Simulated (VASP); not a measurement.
All values below come from r2SCAN meta-GGA, VASP's PBE PAW potentials (set 64) (plane waves; VASP).

The input files of a VASP run:

**KPOINTS**
```
Automatic mesh
0
Gamma
6 6 9
0 0 0
```

POSCAR:
```
TlPt
1.0
  6.4658694316   0.0000000000   0.0000000000
 -3.2329347158   5.5996066017   0.0000000000
  0.0000000000   0.0000000000   3.9742736152
Tl Pt
3 3
Cartesian
  3.2329347158   0.0000000000   0.0000000000
  1.6164673579   2.7998033008   0.0000000000
  4.8494020737   2.7998033008   0.0000000000
  6.4658694316   0.0000000000   0.0000000000
 -0.0000032329   3.7330729343   1.9871368076
  3.2329379487   1.8665336674   1.9871368076
```

File KPOINTS_OPT:
```
k-points along high-symmetry lines
6
Line-mode
Reciprocal
  0.000000   0.000000   0.000000 ! GAMMA
  0.500000   0.000000   0.000000 ! M

  0.500000   0.000000   0.000000 ! M
  0.333333   0.333333   0.000000 ! K

  0.333333   0.333333   0.000000 ! K
  0.000000   0.000000   0.000000 ! GAMMA

  0.000000   0.000000   0.000000 ! GAMMA
  0.000000   0.000000   0.500000 ! A

  0.000000   0.000000   0.500000 ! A
  0.500000   0.000000   0.500000 ! L

  0.500000   0.000000   0.500000 ! L
  0.333333   0.333333   0.500000 ! H

  0.333333   0.333333   0.500000 ! H
  0.000000   0.000000   0.500000 ! A

  0.500000   0.000000   0.500000 ! L
  0.500000   0.000000   0.000000 ! M

  0.333333   0.333333   0.500000 ! H
  0.333333   0.333333   0.000000 ! K
```

INCAR:
```
METAGGA  =  R2SCAN
LORBIT  =  11   # lm-projected
LCHARG  =  F
LWAVE  =  F
LREAL  =  F   # projection in real space or not
PREC  =  Accurate
ISIF  =  2
EDIFF  =  1E-7
SYSTEM  =  TlPt
LEFG  =  T
LASPH  =  T   # aspherical one-centre terms
LMIXTAU  =  T
NELM  =  100
NEDOS  =  601   # DOS grid
LMAXMIX  =  6   # l cut-off of mixed one-centre charges
ALGO  =  Normal
ISMEAR  =  -5
ENCUT  =  400
```

POTCAR, in this order: Tl_d Pt (PBE.64 set). Program: vasp_std.

Unless said otherwise, spin-orbit coupling is left out, though it shifts the bands of the heavy elements here.

Q: What does the run give for the energy per atom (σ→0), band gap (over mesh and band path)?

A: 
```json
{
 "energy per atom (σ→0)": "-51.834 eV/atom",
 "band gap (over mesh and band path)": "none (metal, semimetal or under 0.01 eV)"
}
```

### OSZICAR
```
...
DAV:  24    -0.311004695944E+03   -0.10124E-05   -0.65931E-08  1505   0.143E-03    0.191E-03
DAV:  25    -0.311004696104E+03   -0.15933E-06   -0.72678E-08  1482   0.132E-03    0.753E-04
DAV:  26    -0.311004696375E+03   -0.27183E-06   -0.34744E-08  1473   0.826E-04    0.112E-04
DAV:  27    -0.311004696095E+03    0.28005E-06   -0.37198E-09  1471   0.277E-04    0.689E-05
DAV:  28    -0.311004696172E+03   -0.76747E-07   -0.10207E-09  1470   0.164E-04
   1 F= -.31100470E+03 E0= -.31100470E+03  d E =0.000000E+00
       N       E                     dE             ncg
       N       E                     dE             ncg
```

The starting cell comes from a TlPt entry (P6/mmm) of the Crystallography Open Database that has the two elements on each other's sites: in real TlPt (CoSn type) Pt forms the kagome net, while here Tl does. The cell is thus hypothetical, and its energy isn't that of the real compound. It was relaxed first, which changed the volume by +14 % and took a from 5.605 to 6.466 Å and c from 4.639 to 3.974 Å. The electron count is odd and the run is not spin-polarised, which forces a metal.
